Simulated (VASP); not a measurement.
K (bcc) is relaxed at rising pressure, each step from the one before. Symmetry mostly holds the structure type, and other phases were not tried. The mesh follows the cell, and a change of mesh leaves a small step in the series.

Here is the system:

Space group Im-3m (No. 229); a = b = c = 5.280 Å, α = β = γ = 90.00°

| atom | site | symmetry | x | y | z |
|---|---|---|---|---|---|
| K | 2a | m-3m | 0.0000 | 0.0000 | 0.0000 |
(The calculation used a cell of 1 atom; values per cell refer to that cell.)

These are PBE GGA, VASP's PBE PAW potentials (set 64) (plane waves; VASP) values and carry that method's errors. Run with 500 eV cut-off, 10×10×10 Γ-centred mesh, first-order Methfessel-Paxton smearing of 0.10 eV, potentials K_sv.

```
P (GPa)  V (Å³/atom)  H − H(0) (eV/atom)  space group  gap on the mesh (eV)    k-mesh
-------  -----------  ------------------  -----------  --------------------  --------
0              73.60               0.000        Im-3m                  0.00  10×10×10
5              43.64               1.672        Im-3m                  0.00  12×12×12
10        (withheld)          (withheld)        Im-3m                  0.00  12×12×12
20             27.91               4.837        Im-3m                  0.00  13×13×13
30             22.43               6.397        Im-3m                  0.00  14×14×14
45        (withheld)          (withheld)        Im-3m                  0.00  16×16×16
```

### Question
What belongs in the gaps?

### Answer

- 10, V (Å³/atom): 35.63
- 10, H − H(0) (eV/atom): 2.897
- 45, V (Å³/atom): 17.08
- 45, H − H(0) (eV/atom): 8.242

Pressures at which the relaxation failed are left out.

The compound is K in the bcc structure. The cell was relaxed at this level at each pressure.
